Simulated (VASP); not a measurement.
Level of theory: r2SCAN meta-GGA, VASP's PBE PAW potentials (set 64) (plane waves; VASP 6.6.1).

A VASP calculation is set up with these files.

### KPOINTS
```
Regular mesh
0
gamma
7 7 1
```

### INCAR
```
SYSTEM=Sn(111) slab
PREC=Normal; ENCUT=400; LREAL=.False.
LASPH=.True.
EDIFF=1E-6; NELM=100; NELMIN=4
ALGO=Normal; LMAXMIX=4; LMIXTAU=.True.
ISMEAR=1; SIGMA=0.1
METAGGA=R2SCAN
LWAVE=.False.; LCHARG=.False.; LORBIT=11
LVHAR=.True.
DIPOL=0.5 0.5 0.5
LDIPOL=.True.; IDIPOL=3
```

File POSCAR:
```
Sn(111) slab
1.0
  4.6412944848   0.0000000000   0.0000000000
 -2.3206472424   4.0194791132   0.0000000000
  0.0000000000   0.0000000000  26.5416684682
Sn
6
Cartesian
  2.3206495630   1.3398250312   9.9011373762
  0.0000000000   0.0000000000   8.9786671491
 -0.0000023206   2.6796540820  13.7369983425
  2.3206495630   1.3398250312  12.8046701257
  0.0000000000   0.0000000000  17.5630013191
 -0.0000023206   2.6796540820  16.6405310920
```

POTCAR, in this order: Sn_d (PBE.64 set). Program: vasp_std. Read from the step before: WAVECAR.

Unless said otherwise, spin-orbit coupling is left out, though it shifts the bands of the heavy elements here.

Problem. What does the run give for the energy per atom (σ→0), band gap (on the k-mesh)?

Solution. 
* **energy per atom (σ→0)**: -24.450 eV/atom
* **band gap (on the k-mesh)**: none (metal, semimetal or under 0.01 eV)

File OSZICAR:
```
       N       E                     dE             d eps       ncg     rms          rms(c)
DAV:   1    -0.146699639905E+03   -0.14670E+03   -0.22504E-05   610   0.483E-02    0.180E-03
DAV:   2    -0.146699639598E+03    0.30759E-06   -0.30009E-06   646   0.374E-02    0.855E-04
DAV:   3    -0.146699639877E+03   -0.27918E-06   -0.73946E-07   506   0.751E-03    0.671E-04
DAV:   4    -0.146699640113E+03   -0.23577E-06   -0.54460E-07   478   0.124E-02
   1 F= -.14669964E+03 E0= -.14670175E+03  d E =0.632553E-02
```

The cell is a thin slab with vacuum, built from Sn (diamond, grey tin, stable below 13 °C): (111) face, unreconstructed (1×1) with dangling bonds on both sides, and run without spin polarisation. Real faces of this kind reconstruct, which can change the gap.
